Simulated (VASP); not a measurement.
OSZICAR of a VASP run on EuO (rock salt):

**OSZICAR**
```
       N       E                     dE             d eps       ncg     rms          rms(c)
DAV:   1     0.879703210865E+02    0.87970E+02   -0.62972E+03   834   0.123E+03
DAV:   2    -0.767684975590E+01   -0.95647E+02   -0.89451E+02  1130   0.320E+02
DAV:   3    -0.156548768839E+02   -0.79780E+01   -0.78540E+01  1219   0.952E+01
DAV:   4    -0.157555162025E+02   -0.10064E+00   -0.10045E+00  1218   0.971E+00
DAV:   5    -0.157563928714E+02   -0.87667E-03   -0.87630E-03  1125   0.719E-01    0.185E+01
DAV:   6    -0.141397786358E+02    0.16166E+01   -0.11201E+01  1224   0.288E+01    0.183E+01
DAV:   7    -0.140539178233E+02    0.85861E-01   -0.46454E-01  1168   0.662E+00    0.109E+01
DAV:   8    -0.140538137569E+02    0.10407E-03   -0.79418E-02  1147   0.369E+00    0.393E-01
DAV:   9    -0.140535596265E+02    0.25413E-03   -0.18954E-03  1010   0.437E-01    0.159E-01
DAV:  10    -0.140536330849E+02   -0.73458E-04   -0.53706E-04  1195   0.287E-01    0.737E-02
DAV:  11    -0.140536317177E+02    0.13672E-05   -0.23162E-05  1225   0.578E-02    0.245E-02
DAV:  12    -0.140536327694E+02   -0.10517E-05   -0.17145E-06   854   0.130E-02    0.114E-03
DAV:  13    -0.140536328325E+02   -0.63065E-07   -0.38132E-08   662   0.224E-03
   1 F= -.14053633E+02 E0= -.14053633E+02  d E =-.182001E-14
```

Problem. Which electronic solver shows in the log?

Solution. It is blocked Davidson (ALGO = Normal, or the opening steps of other solvers). The INCAR had ALGO = Normal.

Problem. Can the final energy be trusted as converged?

Solution. The calculation finished and met its thresholds. It stopped with EDIFF = 1E-7, NELM = 100 (PBEsol GGA, plane waves, VASP's PBE PAW potentials (set 64)). The 4f electrons are frozen in the core of the lanthanide potential, so 4f levels, which can set the real gap, and their magnetism are missing.

The compound is EuO in the rock salt structure. It was relaxed first, which changed the volume by -13 %. That leaves the cell much smaller than that of real EuO: a miss of this setup with frozen 4f electrons, not a property of the compound.
